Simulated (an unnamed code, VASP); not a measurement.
# CsCdCl3 in two plane-wave programs

Wanted: the spread between two codes on one cell, functional and k mesh. The cell is generated by rule, not measured, and may not be a known phase. The two relaxations start from unlike cells of this crystal (the structure described is the unnamed code's start), so only their ends are compared.

Method: plane waves, with VASP 6.6.1 beside it; LDA, in the unnamed code.

The structure was built from a prototype and need not be the compound's stable phase.

## (1) Set-up

Symmetry: Pm-3m, No. 221, cubic system. The conventional cell has a = 5.598 Å, b = 5.598 Å, c = 5.598 Å, α = 90.00°, β = 90.00°, γ = 90.00°. Nearest to Cs lie 12 Cl at 3.96 Å. Cd has 6 Cl at 2.80 Å nearest. Nearest to Cl lie 2 Cd at 2.80 Å and 4 Cs at 3.96 Å. It derives from CsPbCl3. Farther neighbours and most contacts between anions are not listed.

## (2) VASP: relaxation of cell and atoms, LDA

The relaxed volume is the usual yardstick between codes: in a stiff, nearly cubic crystal its relative difference is about their pressure difference at one cell divided by the bulk modulus.

Lines of VASP's logs that name or quote its potential files are left out.

INCAR reads:

```
SYSTEM = CsCdCl3
PREC = Accurate
ENCUT = 500
EDIFF = 1E-07
NELM = 120
ISMEAR = -1
SIGMA = 0.02
LREAL = .FALSE.
ALGO = Normal
GGA = PW92
NBANDS = 104
LORBIT = 11
LWAVE = .FALSE.
LCHARG = .FALSE.
ISIF = 3
IBRION = 2
NSW = 80
EDIFFG = -0.005
LASPH = .TRUE.
GGA_COMPAT = .FALSE.
NELMIN = 4
EFERMI = MIDGAP
KPAR = 2
```

POSCAR reads:

```
CsCdCl3
1.0
   -5.1243340876      5.1243340876      5.1243340876
    5.1243340876     -5.1243340876      5.1243340876
    5.1243340876      5.1243340876     -5.1243340876
Cs Cd Cl
4 4 12
Direct
    0.0000000000      0.0000000000      0.0000000000
    0.5000000000      0.5000000000      0.0000000000
    0.5000000000      0.0000000000      0.5000000000
    0.0000000000      0.5000000000      0.5000000000
    0.5000000000      0.5000000000      0.5000000000
    0.0000000000      0.0000000000      0.5000000000
    0.0000000000      0.5000000000      0.0000000000
    0.5000000000      0.0000000000      0.0000000000
    0.2500000000      0.2500000000      0.5000000000
    0.7500000000      0.7500000000      0.5000000000
    0.7500000000      0.2500000000      0.0000000000
    0.2500000000      0.7500000000      0.0000000000
    0.5000000000      0.2500000000      0.2500000000
    0.0000000000      0.7500000000      0.2500000000
    0.0000000000      0.2500000000      0.7500000000
    0.5000000000      0.7500000000      0.7500000000
    0.2500000000      0.5000000000      0.2500000000
    0.7500000000      0.0000000000      0.2500000000
    0.7500000000      0.5000000000      0.7500000000
    0.2500000000      0.0000000000      0.7500000000
```

KPOINTS reads:

```
Automatic mesh
0
Gamma
2 2 2
0 0 0
```

Potentials, in the order of the species: Cs_sv, Cd and Cl (LDA family, release 64).

Started as:

```bash
> mpirun -np 4 vasp_std
```

Numbers of over 12 decimals in the logs are rounded to 6 here.

Log:

```text
[banner, memory and clock lines left out]
running    4 mpi-ranks, on    1 nodes
 distrk:  each k-point on    2 cores,    2 groups
 distr:  one band on    1 cores,    2 groups

 POSCAR found type information on POSCAR CsCdCl
 POSCAR found :  3 types and      20 ions
|                                                                             |
|               ----> ADVICE to this user running VASP <----                  |
|                                                                             |
|     You have a (more or less) 'large supercell' and for larger cells it     |
|     might be more efficient to use real-space projection operators.         |
|     Therefore, try LREAL= Auto in the INCAR file.                           |
|     Mind: For very accurate calculation, you might also keep the            |
|     reciprocal projection scheme (i.e. LREAL=.FALSE.).                      |
|                                                                             |

|                                                                             |
|               ----> ADVICE to this user running VASP <----                  |
|                                                                             |
|     You enforced a specific xc type in the INCAR file but a different       |
|     [... a line on the potential file left out ...]
|     I HOPE YOU KNOW WHAT YOU ARE DOING!                                     |
|                                                                             |

 LDA part: xc-table for (Slater(with rela. corr.)+PW92), standard interpolation
 POSCAR, INCAR and KPOINTS ok, starting setup
 FFT: planning ... GRIDC
 FFT: planning ... GRID_SOFT
 FFT: planning ... GRID
 WAVECAR not read
 entering main loop
       N       E                     dE             d eps       ncg     rms          rms(c)
DAV:   1     0.126365650961E+04    0.12637E+04   -0.76154E+04   624   0.141E+03
DAV:   2     0.451003455719E+02   -0.12186E+04   -0.11818E+04   760   0.309E+02
DAV:   3    -0.692951892473E+02   -0.11440E+03   -0.11390E+03   720   0.987E+01
DAV:   4    -0.712322433312E+02   -0.19371E+01   -0.19317E+01   744   0.140E+01
DAV:   5    -0.712698027593E+02   -0.37559E-01   -0.37536E-01   720   0.189E+00    0.190E+01
DAV:   6    -0.677947864000E+02    0.34750E+01   -0.69122E+00   840   0.155E+01    0.156E+01
DAV:   7    -0.673459016845E+02    0.44888E+00   -0.31335E+00   768   0.697E+00    0.734E+00
DAV:   8    -0.673284602056E+02    0.17441E-01   -0.98893E-01   744   0.477E+00    0.195E+00
DAV:   9    -0.673130786672E+02    0.15382E-01   -0.15755E-01   760   0.232E+00    0.697E-01
DAV:  10    -0.673111289671E+02    0.19497E-02   -0.18451E-02   776   0.608E-01    0.130E-01
DAV:  11    -0.673111622527E+02   -0.33286E-04   -0.55460E-04   720   0.783E-02    0.519E-02
DAV:  12    -0.673111649915E+02   -0.27387E-05   -0.10912E-04   704   0.356E-02    0.216E-02
DAV:  13    -0.673111620789E+02    0.29125E-05   -0.22605E-05   752   0.192E-02    0.136E-02
DAV:  14    -0.673111619452E+02    0.13377E-06   -0.10273E-06   720   0.287E-03    0.712E-03
DAV:  15    -0.673111618388E+02    0.10641E-06   -0.91326E-07   600   0.505E-03    0.146E-03
DAV:  16    -0.673111618316E+02    0.71486E-08   -0.74898E-08   384   0.140E-03
   1 F= -.67311162E+02 E0= -.67311162E+02  d E =-.673112E+02
 curvature:   0.00 expect dE= 0.000E+00 dE for cont linesearch  0.000E+00
 trial: gam= 0.00000 g(F)=  0.757E-57 g(S)=  0.107E-03 ort = 0.000E+00 (trialstep = 0.100E+01)
 search vector abs. value=  0.107E-03
 bond charge predicted
       N       E                     dE             d eps       ncg     rms          rms(c)
DAV:   1    -0.673121749824E+02   -0.10131E-02   -0.21322E-02   688   0.596E-01    0.207E-01
DAV:   2    -0.673113309749E+02    0.84401E-03   -0.19911E-03   712   0.210E-01    0.742E-02
DAV:   3    -0.673112190634E+02    0.11191E-03   -0.32061E-04   720   0.650E-02    0.608E-02
DAV:   4    -0.673112045825E+02    0.14481E-04   -0.26184E-05   664   0.162E-02    0.744E-03
DAV:   5    -0.673112036129E+02    0.96957E-06   -0.35598E-06   728   0.839E-03    0.251E-03
DAV:   6    -0.673112036135E+02   -0.62028E-09   -0.38810E-07   576   0.207E-03
   2 F= -.67311204E+02 E0= -.67311204E+02  d E =-.417819E-04
 trial-energy change:   -0.000042  1 .order   -0.000049   -0.000107    0.000008
 step:   0.8892(harm=  0.9280)  dis= 0.00000  next Energy=   -67.311204 (dE=-0.423E-04)
 reached required accuracy - stopping structural energy minimisation
```

Parts of OUTCAR (step 2):

```text
ion  position               nearest neighbor table
   1  0.000  0.000  0.000-
   2  0.500  0.500  0.000-
   3  0.500  0.000  0.500-
   4  0.000  0.500  0.500-
   5  0.500  0.500  0.500-   9 2.56  10 2.56  13 2.56  16 2.56  17 2.56  19 2.56
   6  0.000  0.000  0.500-   9 2.56  10 2.56  14 2.56  15 2.56  18 2.56  20 2.56
   7  0.000  0.500  0.000-  11 2.56  12 2.56  14 2.56  15 2.56  17 2.56  19 2.56
   8  0.500  0.000  0.000-  11 2.56  12 2.56  13 2.56  16 2.56  18 2.56  20 2.56
   9  0.250  0.250  0.500-   5 2.56   6 2.56
  10  0.750  0.750  0.500-   5 2.56   6 2.56
  11  0.750  0.250  0.000-   7 2.56   8 2.56
  12  0.250  0.750  0.000-   7 2.56   8 2.56
  13  0.500  0.250  0.250-   5 2.56   8 2.56
  14  0.000  0.750  0.250-   6 2.56   7 2.56
  15  0.000  0.250  0.750-   6 2.56   7 2.56
  16  0.500  0.750  0.750-   5 2.56   8 2.56
  17  0.250  0.500  0.250-   5 2.56   7 2.56
  18  0.750  0.000  0.250-   6 2.56   8 2.56
  19  0.750  0.500  0.750-   5 2.56   7 2.56
  20  0.250  0.000  0.750-   6 2.56   8 2.56

  LATTYP: Found a body centered cubic cell.
 ALAT       =    10.2486681752

 Subroutine GETGRP returns: Found 48 space group operations
 (whereof 48 operations were pure point group operations)

The static configuration has the point symmetry O_h .

 Found      3 irreducible k-points:

   k-points           NKPTS =      3   k-points in BZ     NKDIM =      3   number of bands    NBANDS=    104

   dimension x,y,z NGX =    70 NGY =   70 NGZ =   70
   dimension x,y,z NGXF=   140 NGYF=  140 NGZF=  140

   ENCUT  =  500.0 eV  36.75 Ry    6.06 a.u.  16.18 16.18 16.18*2*pi/ulx,y,z

   NELECT =     168.0000    total number of electrons

 k-points in reciprocal lattice and weights: Automatic mesh
   0.00000000  0.00000000  0.00000000       0.125
   0.50000000  0.00000000  0.00000000       0.750
   0.50000000  0.50000000  0.50000000       0.125

 average (electrostatic) potential at core
       1 -47.1646       2 -47.1646       3 -47.1646       4 -47.1646       5 -40.2595
       6 -40.2595       7 -40.2595       8 -40.2595       9 -97.2905      10 -97.2905
      11 -97.2905      12 -97.2905      13 -97.2905      14 -97.2905      15 -97.2905
      16 -97.2905      17 -97.2905      18 -97.2905      19 -97.2905      20 -97.2905

 E-fermi :   1.1387

 k-point     1 :       0.0000    0.0000    0.0000
  band No.  band energies     occupation
    ...
     80      -0.0862      2.00000
     81      -0.0862      2.00000
     82       0.3228      2.00000
     83       0.3228      2.00000
     84       0.3228      2.00000
     85       1.9443      0.00000
     86       5.9007      0.00000
     87       6.0587      0.00000
     88       6.0587      0.00000
     89       6.6849      0.00000
    ...

 k-point     2 :       0.5000    0.0000    0.0000
  band No.  band energies     occupation
    ...
     80      -0.3048      2.00000
     81      -0.2909      2.00000
     82      -0.2909      2.00000
     83      -0.1770      2.00000
     84      -0.1770      2.00000
     85       3.9123      0.00000
     86       3.9123      0.00000
     87       5.5776      0.00000
     88       5.5776      0.00000
     89       7.0155      0.00000
    ...

 k-point     3 :       0.5000    0.5000    0.5000
  band No.  band energies     occupation
    ...
     80      -0.0623      2.00000
     81      -0.0623      2.00000
     82      -0.0623      2.00000
     83       0.3330      2.00000
     84       0.3330      2.00000
     85       4.8051      0.00000
     86       4.8051      0.00000
     87       4.8051      0.00000
     88       5.9491      0.00000
     89       5.9491      0.00000
    ...

  Total        0.0094342      0.0094342      0.0094342      0.0000000      0.0000000      0.0000000
  in kB        0.0281078      0.0281078      0.0281078      0.0000000      0.0000000      0.0000000
  external PRESSURE =       0.0281078 kB  Pullay stress =       0.0000000 kB

  energy-cutoff  :      500.00
  volume of cell :      537.76
      direct lattice vectors                 reciprocal lattice vectors
    -5.122830999  5.122830999  5.122830999     0.000000000  0.097602283  0.097602283
     5.122830999 -5.122830999  5.122830999     0.097602283  0.000000000  0.097602283
     5.122830999  5.122830999 -5.122830999     0.097602283  0.097602283  0.000000000

 POSITION                                       TOTAL-FORCE (eV/Angst)
 -----------------------------------------------------------------------------------
      5.12283     -5.12283      5.12283        -0.000000     -0.000000     -0.000000
      5.12283      5.12283      0.00000         0.000000     -0.000000      0.000000
      0.00000      5.12283      0.00000        -0.000000      0.000000      0.000000
      0.00000      5.12283      5.12283         0.000000      0.000000      0.000000
      2.56142      2.56142      2.56142        -0.000000      0.000000      0.000000
      7.68425     -2.56142      2.56142        -0.000000     -0.000000     -0.000000
      2.56142     -2.56142      2.56142        -0.000000      0.000000      0.000000
      2.56142      7.68425     -2.56142         0.000000      0.000000      0.000000
      2.56142      2.56142      0.00000        -0.000000     -0.000000     -0.000000
      2.56142      2.56142      5.12283        -0.000000      0.000000     -0.000000
     -2.56142      2.56142      5.12283         0.000000      0.000000     -0.000000
      2.56142     -2.56142      5.12283         0.000000      0.000000      0.000000
      0.00000      2.56142      2.56142         0.000000     -0.000000      0.000000
      5.12283     -2.56142      2.56142        -0.000000      0.000000     -0.000000
      0.00000      7.68425      2.56142        -0.000000      0.000000     -0.000000
      5.12283      2.56142      2.56142         0.000000     -0.000000     -0.000000
      2.56142      0.00000      2.56142         0.000000      0.000000      0.000000
      2.56142      0.00000      7.68425        -0.000000     -0.000000      0.000000
      2.56142      5.12283      2.56142         0.000000     -0.000000     -0.000000
      2.56142      5.12283     -2.56142         0.000000     -0.000000      0.000000
 -----------------------------------------------------------------------------------
    total drift:                               -0.000000      0.000000     -0.000000

  FREE ENERGIE OF THE ION-ELECTRON SYSTEM (eV)
  ---------------------------------------------------
  free  energy   TOTEN  =       -67.3112036135 eV

  energy  without entropy=      -67.3112036135  energy(sigma->0) =      -67.31120361

 reached required accuracy - stopping structural energy minimisation

 total charge
# of ion       s       p       d       tot
------------------------------------------
    1        1.829   4.686   0.029   6.545
    2        1.829   4.686   0.029   6.545
    3        1.829   4.686   0.029   6.545
    4        1.829   4.686   0.029   6.545
    5        0.352   0.280   9.616  10.247
    6        0.352   0.280   9.616  10.247
    7        0.352   0.280   9.616  10.247
    8        0.352   0.280   9.616  10.247
    9        1.592   3.522   0.000   5.114
   10        1.592   3.522   0.000   5.114
   11        1.592   3.522   0.000   5.114
   12        1.592   3.522   0.000   5.114
   13        1.592   3.522   0.000   5.114
   14        1.592   3.522   0.000   5.114
   15        1.592   3.522   0.000   5.114
   16        1.592   3.522   0.000   5.114
   17        1.592   3.522   0.000   5.114
   18        1.592   3.522   0.000   5.114
   19        1.592   3.522   0.000   5.114
   20        1.592   3.522   0.000   5.114
--------------------------------------------------
tot         27.826  62.134  38.582 128.542
```

CONTCAR:

```
CsCdCl3
   1.00000000000000
    -5.1228309993749548    5.1228309993749548    5.1228309993749548
     5.1228309993749548   -5.1228309993749548    5.1228309993749548
     5.1228309993749548    5.1228309993749548   -5.1228309993749548
  Cs              Cd              Cl
     4     4    12
Direct
     0.0000000000000000    1.0000000000000000    0.0000000000000000
     0.5000000000000000    0.5000000000000000    1.0000000000000000
     0.5000000000000000    0.0000000000000000    0.5000000000000000
     1.0000000000000000    0.5000000000000000    0.5000000000000000
     0.5000000000000000    0.5000000000000000    0.5000000000000000
     0.0000000000000000    1.0000000000000000    0.5000000000000000
     0.0000000000000000    0.5000000000000000    0.0000000000000000
     0.5000000000000000    0.0000000000000000    1.0000000000000000
     0.2500000000000000    0.2500000000000000    0.5000000000000000
     0.7500000000000000    0.7500000000000000    0.5000000000000000
     0.7500000000000000    0.2500000000000000    0.0000000000000000
     0.2500000000000000    0.7500000000000000    0.0000000000000000
     0.5000000000000000    0.2500000000000000    0.2500000000000000
     0.0000000000000000    0.7500000000000000    0.2500000000000000
     1.0000000000000000    0.2500000000000000    0.7500000000000000
     0.5000000000000000    0.7500000000000000    0.7500000000000000
     0.2500000000000000    0.5000000000000000    0.2500000000000000
     0.7500000000000000    1.0000000000000000    0.2500000000000000
     0.7500000000000000    0.5000000000000000    0.7500000000000000
     0.2500000000000000    0.0000000000000000    0.7500000000000000
```

(Part 1 of 2 ends here.)

[Lines on the potential files, build, host, timing and source positions are cut from VASP's logs without a mark.]

[Logs are printed without paths, hosts, clocks, repeated set-up lines and the standing remarks that a program may print on its own settings, such as how far it seeks lower states.]

[Hosts, paths, dates, database ids (printed as entryN), source tags and the programs' standing remarks are cut or masked in the printed files.]

[VASP runs that did not converge can be left out without a line of their own.]
